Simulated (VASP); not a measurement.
Input:

```xyz
3
Lattice="0.0000 2.2213 2.2213 2.2213 0.0000 2.2213 2.2213 2.2213 0.0000" Properties=species:S:1:pos:R:3 pbc="T T T"
Be     1.1107     1.1107     1.1107
Be     3.3320     3.3320     3.3320
C      0.0000     0.0000     0.0000
```

These are revPBE GGA, VASP's PBE PAW potentials (set 64) (plane waves; VASP) values and carry that method's errors. Numerical set-up: 520 eV cut-off, 9×9×9 Γ-centred mesh, Gaussian smearing of 0.050 eV, potentials Be C.

Q: Give the stress tensor in GPa (positive for a compressed cell).

A: 
```
-10.49    0.00    0.00
  0.00  -10.49    0.00
  0.00    0.00  -10.49
```
The pressure is its mean diagonal, -10.49 GPa.

The compound is Be2C in the antifluorite structure. This cell is one point of a volume scan, at 1.06 of the reference volume.
